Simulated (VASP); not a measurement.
Computed with PBEsol GGA, VASP's PBE PAW potentials (set 64) (plane waves; VASP 6.6.1).

Input for VASP

File POSCAR:
```
Ga
1
    2.2331244483    -3.7892274318    -0.0000000000
    2.2331244483     3.7892274318     0.0000000000
    0.0000000000     0.0000000000     4.4727948927
Ga
4
Direct
  0.1554701435   0.8445298565   0.9188662037
  0.3445298565   0.6554701435   0.4188662037
  0.6554701435   0.3445298565   0.5811337963
  0.8445298565   0.1554701435   0.0811337963
```

File KPOINTS:
```
Regular mesh
0
gamma
7 7 6
```

### INCAR
```
# general
SYSTEM  = Ga
PREC    = Accurate
ENCUT   = 400
LREAL   = .FALSE.   # projection in real space or not
LASPH   = .TRUE.   # aspherical one-centre terms

# electronic loop
EDIFF   = 1E-6   # SCF stop (eV)
NELM    = 100
ALGO    = Normal   # blocked Davidson
LMAXMIX = 4

# smearing
ISMEAR  = 1
SIGMA   = 0.1

# functional
GGA     = PS

# ions
IBRION  = 2
NSW     = 60
ISIF    = 3   # ions, shape and volume
EDIFFG  = -0.02   # ionic stop

# output
LWAVE   = .FALSE.
LCHARG  = .FALSE.
```

POTCAR, in this order: Ga_d (PBE.64 set). Program: vasp_std.

The run wrote:

File OSZICAR:
```
       N       E                     dE             d eps       ncg     rms          rms(c)
DAV:   1     0.320669014225E+03    0.32067E+03   -0.22581E+04  4029   0.275E+03
DAV:   2     0.234257817939E+02   -0.29724E+03   -0.29261E+03  4087   0.503E+02
DAV:   3    -0.126554047134E+02   -0.36081E+02   -0.35737E+02  4633   0.142E+02
DAV:   4    -0.135754206271E+02   -0.92002E+00   -0.91906E+00  4280   0.275E+01
DAV:   5    -0.135978070975E+02   -0.22386E-01   -0.22382E-01  4899   0.414E+00    0.281E+00
DAV:   6    -0.134294387067E+02    0.16837E+00   -0.36716E-01  4705   0.880E+00    0.145E+00
DAV:   7    -0.133923817511E+02    0.37057E-01   -0.84761E-02  5554   0.325E+00    0.366E-01
DAV:   8    -0.133888592881E+02    0.35225E-02   -0.17726E-02  4346   0.154E+00    0.484E-02
DAV:   9    -0.133889509895E+02   -0.91701E-04   -0.11051E-03  4613   0.388E-01    0.266E-02
DAV:  10    -0.133889497925E+02    0.11970E-05   -0.25257E-04  4560   0.196E-01    0.541E-03
DAV:  11    -0.133889509556E+02   -0.11631E-05   -0.45232E-05  4699   0.877E-02    0.592E-03
DAV:  12    -0.133889498387E+02    0.11169E-05   -0.12594E-05  4471   0.460E-02    0.554E-04
DAV:  13    -0.133889499710E+02   -0.13230E-06   -0.10380E-06  2790   0.859E-03
   1 F= -.13388950E+02 E0= -.13388930E+02  d E =-.133889E+02
       N       E                     dE             d eps       ncg     rms          rms(c)
DAV:   1    -0.134174067321E+02   -0.28457E-01   -0.57446E-01  4724   0.535E+00    0.953E-01
DAV:   2    -0.134016294837E+02    0.15777E-01   -0.30174E-02  4206   0.276E+00    0.581E-01
DAV:   3    -0.133924658807E+02    0.91636E-02   -0.16893E-02  5073   0.181E+00    0.529E-02
DAV:   4    -0.133929019189E+02   -0.43604E-03   -0.59626E-03  4073   0.844E-01    0.391E-02
DAV:   5    -0.133928902722E+02    0.11647E-04   -0.36890E-04  5544   0.197E-01    0.102E-02
DAV:   6    -0.133928914521E+02   -0.11799E-05   -0.29225E-05  4404   0.482E-02    0.407E-03
DAV:   7    -0.133928912254E+02    0.22672E-06   -0.27572E-06  3279   0.230E-02
   2 F= -.13392891E+02 E0= -.13392825E+02  d E =-.394125E-02
       N       E                     dE             d eps       ncg     rms          rms(c)
DAV:   1    -0.134140174149E+02   -0.21126E-01   -0.46926E-01  4717   0.484E+00    0.863E-01
DAV:   2    -0.134010786278E+02    0.12939E-01   -0.24826E-02  4192   0.253E+00    0.526E-01
DAV:   3    -0.133935722903E+02    0.75063E-02   -0.13705E-02  5019   0.164E+00    0.481E-02
DAV:   4    -0.133939335795E+02   -0.36129E-03   -0.49428E-03  4073   0.769E-01    0.356E-02
DAV:   5    -0.133939242072E+02    0.93723E-05   -0.31260E-04  5660   0.173E-01    0.106E-02
DAV:   6    -0.133939246030E+02   -0.39580E-06   -0.20505E-05  4410   0.446E-02    0.353E-03
DAV:   7    -0.133939245358E+02    0.67230E-07   -0.29354E-06  3549   0.244E-02
   3 F= -.13393925E+02 E0= -.13393833E+02  d E =-.497456E-02
       N       E                     dE             d eps       ncg     rms          rms(c)
DAV:   1    -0.134215259231E+02   -0.27601E-01   -0.62237E-01  4717   0.560E+00    0.103E+00
DAV:   2    -0.134049800615E+02    0.16546E-01   -0.32586E-02  4227   0.302E+00    0.627E-01
DAV:   3    -0.133949019125E+02    0.10078E-01   -0.14508E-02  5130   0.192E+00    0.428E-02
DAV:   4    -0.133954951597E+02   -0.59325E-03   -0.69932E-03  4094   0.913E-01    0.351E-02
DAV:   5    -0.133954984777E+02   -0.33180E-05   -0.36142E-04  5787   0.169E-01    0.141E-02
DAV:   6    -0.133954972675E+02    0.12102E-05   -0.14644E-05  3923   0.524E-02    0.407E-03
DAV:   7    -0.133954973402E+02   -0.72652E-07   -0.43085E-06  4136   0.253E-02
   4 F= -.13395497E+02 E0= -.13395312E+02  d E =-.157280E-02
       N       E                     dE             d eps       ncg     rms          rms(c)
DAV:   1    -0.133955868900E+02   -0.89623E-04   -0.20214E-03  4732   0.321E-01    0.586E-02
DAV:   2    -0.133955345221E+02    0.52368E-04   -0.10941E-04  4164   0.181E-01    0.357E-02
DAV:   3    -0.133955021344E+02    0.32388E-04   -0.45742E-05  5143   0.111E-01    0.238E-03
DAV:   4    -0.133955040244E+02   -0.18900E-05   -0.21962E-05  4080   0.506E-02    0.204E-03
DAV:   5    -0.133955039886E+02    0.35761E-07   -0.83845E-07  2208   0.918E-03
   5 F= -.13395504E+02 E0= -.13395324E+02  d E =-.157945E-02
       N       E                     dE             d eps       ncg     rms          rms(c)
DAV:   1    -0.133991962522E+02   -0.36922E-02   -0.84901E-02  4654   0.210E+00    0.355E-01
DAV:   2    -0.133969282009E+02    0.22681E-02   -0.58183E-03  4395   0.121E+00    0.211E-01
DAV:   3    -0.133957182199E+02    0.12100E-02   -0.24370E-03  5420   0.598E-01    0.243E-02
DAV:   4    -0.133957796453E+02   -0.61425E-04   -0.83362E-04  4122   0.300E-01    0.173E-02
DAV:   5    -0.133957756290E+02    0.40163E-05   -0.64672E-05  5273   0.634E-02    0.753E-03
DAV:   6    -0.133957746292E+02    0.99985E-06   -0.73312E-06  3621   0.334E-02
   6 F= -.13395775E+02 E0= -.13395597E+02  d E =-.270641E-03
```

**OUTCAR**
```
------------------------ aborting loop because EDIFF is reached ----------------------------------------
  FORCE on cell =-STRESS in cart. coord.  units (eV):
  Direction    XX          YY          ZZ          XY          YZ          ZX
  --------------------------------------------------------------------------------------
  Total       -0.0205172      0.0131855     -0.0116202      0.0000000      0.0000000      0.0000000
  in kB       -0.4350164      0.2795652     -0.2463775      0.0000000      0.0000000      0.0000000
  external PRESSURE =      -0.1339429 kB  Pullay stress =       0.0000000 kB
  volume of cell :       75.57
      direct lattice vectors                 reciprocal lattice vectors
     2.201430079 -3.793076307  0.000000000     0.227125088 -0.131819125 -0.000000000
     2.201430079  3.793076307  0.000000000     0.227125088  0.131819125  0.000000000
     0.000000000 -0.000000000  4.524771931     0.000000000  0.000000000  0.221005614
 POSITION                                       TOTAL-FORCE (eV/Angst)
 -----------------------------------------------------------------------------------
      2.20143      2.61327      4.15209         0.000000     -0.005921     -0.014468
      2.20143      1.17981      1.88970         0.000000      0.005921     -0.014468
      2.20143     -1.17981      2.63507         0.000000     -0.005921      0.014468
      2.20143     -2.61327      0.37269         0.000000      0.005921      0.014468
 -----------------------------------------------------------------------------------
    total drift:                                0.000000      0.000000      0.000000
  FREE ENERGIE OF THE ION-ELECTRON SYSTEM (eV)
  ---------------------------------------------------
  free  energy   TOTEN  =       -13.3957746292 eV

  energy  without entropy=      -13.3952430172  energy(sigma->0) =      -13.39559743

 reached required accuracy - stopping structural energy minimisation
```
(Selected blocks of OUTCAR.)

CONTCAR:
```
Ga
   1.00000000000000
     2.2014300791933916   -3.7930763072981777    0.0000000000000000
     2.2014300791933916    3.7930763072981777    0.0000000000000000
     0.0000000000000000   -0.0000000000000000    4.5247719307586571
  Ga
     4
Direct
     0.1555209157653073    0.8444790842346926    0.9176342126124726
     0.3444790842346927    0.6555209157653074    0.4176342126124724
     0.6555209157653074    0.3444790842346927    0.5823657873875274
     0.8444790842346926    0.1555209157653073    0.0823657873875275
```

The compound is Ga in the alpha structure. This run relaxes it. Symmetry was kept, so distortions that lower it aren't found. The start is the result of an earlier pass.
